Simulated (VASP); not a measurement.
Computed with r2SCAN meta-GGA, VASP's PBE PAW potentials (set 64) (plane waves; VASP). Each cell was relaxed at this level, without spin-orbit coupling.

Problem. Which of these comes out without a gap?
(A) As, R-3m (166), with its layers drifted far apart in the relaxation (hexagonal c = 15.0 Å)
(B) ZrB2, P6/mmm (191)
(C) Na2S, Fm-3m (225)
(D) GaN, P6_3mc (186)

Solution. B, ZrB2, P6/mmm (191). The others have gaps of 2.31 eV (GaN, P6_3mc (186)), 3.15 eV (Na2S, Fm-3m (225)), 0.41 eV (As, R-3m (166)). The gap of As belongs to the overexpanded cell with its layers far apart: real grey arsenic, whose layers lie closer, is a semimetal.
